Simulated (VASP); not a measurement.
All values below come from PBE GGA, VASP's PBE PAW potentials (set 64) (plane waves; VASP 6.6.1).

A VASP calculation is set up with these files.

### POSCAR
```
ZnCu2SnSe4
1
   -2.9289200000     2.9289200000     5.8259270000
    2.9289200000    -2.9289200000     5.8259270000
    2.9289200000     2.9289200000    -5.8259270000
Zn Cu Sn Se
1 2 1 4
Direct
  0.7500000000   0.2500000000   0.5000000000
  0.2500000000   0.7500000000   0.5000000000
  0.0000000000   0.0000000000   0.0000000000
  0.5000000000   0.5000000000   0.0000000000
  0.6297500000   0.6365300000   0.5262400000
  0.3634700000   0.8897100000   0.9932200000
  0.1102900000   0.1035100000   0.4737600000
  0.8964900000   0.3702500000   0.0067800000
```

### INCAR
```
SYSTEM=ZnCu2SnSe4
PREC=Accurate; ENCUT=300; LREAL=.FALSE.
LASPH=.TRUE.
EDIFF=1E-6; NELM=100; ALGO=Normal
LMAXMIX=4
ISMEAR=1; SIGMA=0.8
GGA=PE
ISIF=2
LWAVE=.FALSE.; LCHARG=.FALSE.
```

File KPOINTS:
```
Automatic mesh
0
Gamma
4 4 4
0 0 0
```

POTCAR, in this order: Zn Cu Sn_d Se (PBE.64 set). Program: vasp_std.

The resulting files:

OUTCAR:
```
 ion  position               nearest neighbor table
   1  0.750  0.250  0.500-   6 2.52   5 2.52   7 2.52   8 2.52
   2  0.250  0.750  0.500-   8 2.48   6 2.48   7 2.48   5 2.48
   3  0.000  0.000  0.000-   7 2.48   8 2.48   5 2.48   6 2.48
   4  0.500  0.500  0.000-   5 2.65   6 2.65   8 2.65   7 2.65
   5  0.630  0.637  0.526-   2 2.48   3 2.48   1 2.52   4 2.65
   6  0.363  0.890  0.993-   2 2.48   3 2.48   1 2.52   4 2.65
   7  0.110  0.104  0.474-   2 2.48   3 2.48   1 2.52   4 2.65
   8  0.896  0.370  0.007-   2 2.48   3 2.48   1 2.52   4 2.65
  LATTYP: Found a body centered tetragonal cell.
 ALAT       =     5.8578400000
 C/A-ratio  =     1.9891041749
 Subroutine PRICEL returns:
 Original cell was already a primitive cell.
 Subroutine GETGRP returns: Found  4 space group operations
The static configuration has the point symmetry S_4 .
The dynamic configuration has the point symmetry S_4 .
 Subroutine INISYM returns: Found  4 space group operations
 Subroutine IBZKPT returns following result:
 Found     14 irreducible k-points:

 Following reciprocal coordinates:
            Coordinates               Weight
  0.000000  0.000000  0.000000      1.000000
  0.250000  0.000000  0.000000      8.000000
  0.500000  0.000000  0.000000      4.000000
  0.250000  0.250000  0.000000      8.000000
  0.500000  0.250000 -0.000000      8.000000
  0.500000 -0.250000 -0.250000      8.000000
 -0.250000  0.250000  0.000000      4.000000
  0.500000  0.500000  0.000000      2.000000
  0.250000  0.250000  0.250000      2.000000
 -0.250000  0.250000  0.250000      4.000000
  0.500000  0.500000  0.250000      4.000000
 -0.250000  0.500000  0.250000      8.000000
 -0.250000 -0.250000  0.250000      2.000000
  0.500000  0.500000  0.500000      1.000000
   k-points           NKPTS =     14   k-points in BZ     NKDIM =     14   number of bands    NBANDS=     43
   number of dos      NEDOS =    301   number of ions     NIONS =      8
   total plane-waves  NPLWV =  64000
...
```

**OSZICAR**
```
       N       E                     dE             d eps       ncg     rms          rms(c)
DAV:   1     0.561644972049E+03    0.56164E+03   -0.23261E+04  1212   0.132E+03
DAV:   2     0.528435875770E+02   -0.50880E+03   -0.49602E+03  1223   0.375E+02
DAV:   3    -0.263903507803E+02   -0.79234E+02   -0.77827E+02  1582   0.163E+02
DAV:   4    -0.309783651185E+02   -0.45880E+01   -0.45084E+01  1504   0.394E+01
DAV:   5    -0.311628434282E+02   -0.18448E+00   -0.18401E+00  1680   0.854E+00    0.127E+01
DAV:   6    -0.322245179079E+02   -0.10617E+01   -0.37715E+01  1834   0.942E+01    0.107E+01
DAV:   7    -0.293683668286E+02    0.28562E+01   -0.95466E+00  1512   0.693E+01    0.508E+00
DAV:   8    -0.294957530812E+02   -0.12739E+00   -0.58893E+00  1912   0.334E+01    0.388E+00
DAV:   9    -0.294065495603E+02    0.89204E-01   -0.18774E+00  1706   0.216E+01    0.134E+00
DAV:  10    -0.293761798388E+02    0.30370E-01   -0.16599E-01  1728   0.896E+00    0.380E-01
DAV:  11    -0.293780737855E+02   -0.18939E-02   -0.39596E-02  1800   0.301E+00    0.270E-01
DAV:  12    -0.293784783052E+02   -0.40452E-03   -0.54472E-03  1840   0.142E+00    0.884E-02
DAV:  13    -0.293786307100E+02   -0.15240E-03   -0.78564E-04  1573   0.283E-01    0.238E-02
DAV:  14    -0.293786484563E+02   -0.17746E-04   -0.13310E-04  1736   0.153E-01    0.235E-02
DAV:  15    -0.293786505095E+02   -0.20532E-05   -0.72311E-05  1776   0.151E-01    0.616E-03
DAV:  16    -0.293786511155E+02   -0.60597E-06   -0.86744E-06  1448   0.495E-02
   1 F= -.29378651E+02 E0= -.29500347E+02  d E =0.365089E+00
```

OUTCAR:
```
------------------------ aborting loop because EDIFF is reached ----------------------------------------
  FORCE on cell =-STRESS in cart. coord.  units (eV):
  Direction    XX          YY          ZZ          XY          YZ          ZX
  --------------------------------------------------------------------------------------
  Total       -3.3312361     -3.3312361     -3.2523663     -0.0000001      0.0000000      0.0000000
  in kB      -26.6978290    -26.6978290    -26.0657354     -0.0000012      0.0000000      0.0000000
  external PRESSURE =     -26.4871311 kB  Pullay stress =       0.0000000 kB
  volume of cell :      199.91
      direct lattice vectors                 reciprocal lattice vectors
    -2.928920000  2.928920000  5.825927000     0.000000000  0.170711388  0.085823252
     2.928920000 -2.928920000  5.825927000     0.170711388  0.000000000  0.085823252
     2.928920000  2.928920000 -5.825927000     0.170711388  0.170711388  0.000000000
 POSITION                                       TOTAL-FORCE (eV/Angst)
 -----------------------------------------------------------------------------------
     -0.00000      2.92892      2.91296        -0.000000     -0.000000     -0.000000
      2.92892     -0.00000      2.91296        -0.000000     -0.000000     -0.000000
      0.00000      0.00000      0.00000        -0.000000     -0.000000     -0.000000
      0.00000      0.00000      5.82593        -0.000000     -0.000000     -0.000000
      1.56117      1.52146      4.31142         0.141969     -0.008299     -0.007471
      4.45038      1.36775      1.51451        -0.008299     -0.141969      0.007471
      1.36775      1.40746     -1.51451        -0.141969      0.008299     -0.007471
     -1.52146      1.56117      7.34043         0.008299      0.141969      0.007471
 -----------------------------------------------------------------------------------
    total drift:                                0.000139      0.000139      0.000098
  FREE ENERGIE OF THE ION-ELECTRON SYSTEM (eV)
  ---------------------------------------------------
  free  energy   TOTEN  =       -29.3786511155 eV

  energy  without entropy=      -29.7437396767  energy(sigma->0) =      -29.50034730
```
(Selected blocks of OUTCAR.)

At this cut-off the stress carries a Pulay error, which pulls relaxed volumes low.

The structure is kesterite-type ZnCu2SnSe4 from a computed database, with its cell scaled and not relaxed at this level, so the stress is not that of the equilibrium cell. The k-mesh is coarse (spacing up to 0.38 per Å, 2π included), so the numbers may not be converged in it. The run is one of a series of settings, some of them coarse on purpose. Here SIGMA = 0.8 eV is far too wide for a semiconductor: it partly empties valence states and fills conduction states, and the free energy lies 0.37 eV from the energy without entropy. Energies, forces and stress all belong to these smeared occupations.
